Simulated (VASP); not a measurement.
These are RPBE GGA, VASP's PBE PAW potentials (set 64) (plane waves; VASP) values and carry that method's errors.

A VASP calculation is set up with these files.

### INCAR
```
ISPIN = 2
LMAXMIX = 6
ISMEAR = 0
SIGMA = 0.01   # width (eV)
NELM = 200
SYSTEM = Hg atom
LWAVE = .FALSE.
NUPDOWN = 0
LORBIT = 10
PREC = Normal
GGA = RP
MAGMOM = 0
LREAL = .FALSE.
ENCUT = 520
ISYM = 0
LASPH = .TRUE.
EDIFF = 1E-6   # SCF stop (eV)
ALGO = All   # all-band CG
LCHARG = .FALSE.
```

**POSCAR**
```
Hg atom
26.0
  0.4615384615   0.0000000000   0.0000000000
  0.0000000000   0.4807692308   0.0000000000
  0.0000000000   0.0000000000   0.5000000000
Hg
1
direct
  0.0000000000   0.0000000000   0.0000000000
```

**KPOINTS**
```
Regular mesh
0
gamma
1 1 1
```

POTCAR, in this order: Hg (PBE.64 set). Program: vasp_gam. Read from the step before: WAVECAR.

What VASP printed:

### OUTCAR
```
 ion  position               nearest neighbor table
   1  0.000  0.000  0.000-
 Subroutine IBZKPT returns following result:
 Found      1 irreducible k-points:

 Following reciprocal coordinates:
            Coordinates               Weight
  0.000000  0.000000  0.000000      1.000000
   k-points           NKPTS =      1   k-points in BZ     NKDIM =      1   number of bands    NBANDS=     10
   number of dos      NEDOS =    301   number of ions     NIONS =      1
   total plane-waves  NPLWV = 392000
   dimension x,y,z NGX =    70 NGY =   70 NGZ =   80
   dimension x,y,z NGXF=   140 NGYF=  140 NGZF=  160
   ions per type =               1
   PREC   = normal    normal or accurate (medium, high low for compatibility)
   ISTART =      1    job   : 0-new  1-cont  2-samecut
   ICHARG =      0    charge: 1-file 2-atom 10-const
   ISPIN  =      2    spin polarized calculation?
   LNONCOLLINEAR =      F non collinear calculations
   LSORBIT =      F    spin-orbit coupling
   INIWAV =      1    electr: 0-lowe 1-rand  2-diag
   ENCUT  =  520.0 eV  38.22 Ry    6.18 a.u.  22.31 23.24 24.17*2*pi/ulx,y,z
   NELM   =    200;   NELMIN=  2; NELMDL=  0     # of ELM steps
   EDIFF  = 0.1E-05   stopping-criterion for ELM
   LREAL  =      F    real-space projection
...
```

**OSZICAR**
```
       N       E                     dE             d eps       ncg     rms           ort
SDA:   1    -0.571295100167E-02   -0.57130E-02    0.00000E+00    10   0.790E-02   0.000E+00
CGA:   2    -0.756341338320E-02   -0.18505E-02   -0.18520E-02    10   0.163E-02  -0.510E-04
CGA:   3    -0.790609784144E-02   -0.34268E-03   -0.34265E-03    10   0.190E-03   0.521E-05
CGA:   4    -0.799172393158E-02   -0.85626E-04   -0.87652E-04    10   0.613E-04  -0.775E-05
CGA:   5    -0.801691220249E-02   -0.25188E-04   -0.26382E-04    10   0.132E-04  -0.543E-05
CGA:   6    -0.801984480427E-02   -0.29326E-05   -0.29395E-05    10   0.246E-05   0.922E-06
CGA:   7    -0.802060539218E-02   -0.76059E-06   -0.75610E-06    10   0.477E-06   0.127E-06
   1 F= -.80206054E-02 E0= -.80206054E-02  d E =-.134558E-12  mag=     0.0000
```

### OUTCAR
```
------------------------ aborting loop because EDIFF is reached ----------------------------------------
  FORCE on cell =-STRESS in cart. coord.  units (eV):
  Direction    XX          YY          ZZ          XY          YZ          ZX
  --------------------------------------------------------------------------------------
  Total       -0.0147246     -0.0130762     -0.0156565      0.0000000      0.0000000     -0.0000000
  in kB       -0.0120981     -0.0107438     -0.0128639      0.0000000      0.0000000     -0.0000000
  external PRESSURE =      -0.0119019 kB  Pullay stress =       0.0000000 kB
  volume of cell :     1950.00
      direct lattice vectors                 reciprocal lattice vectors
    12.000000000  0.000000000  0.000000000     0.083333333  0.000000000  0.000000000
     0.000000000 12.500000000  0.000000000     0.000000000  0.080000000  0.000000000
     0.000000000  0.000000000 13.000000000     0.000000000  0.000000000  0.076923077
 POSITION                                       TOTAL-FORCE (eV/Angst)
 -----------------------------------------------------------------------------------
      0.00000      0.00000      0.00000        -0.000000     -0.000000      0.000000
 -----------------------------------------------------------------------------------
    total drift:                               -0.000000     -0.000000      0.000000
  FREE ENERGIE OF THE ION-ELECTRON SYSTEM (eV)
  ---------------------------------------------------
  free  energy   TOTEN  =        -0.0080206054 eV

  energy  without entropy=       -0.0080206054  energy(sigma->0) =       -0.00802061

 total charge

# of ion       s       p       d       tot
------------------------------------------
    1        1.063   0.000   9.382  10.445

 magnetization (x)

# of ion       s       p       d       tot
------------------------------------------
    1        0.000  -0.000   0.000   0.000
```
(Selected blocks of OUTCAR.)

The atom is in its closed-shell ground state, with the 5d and 6s shells full and no moment.

The cell is a free atom in a box.
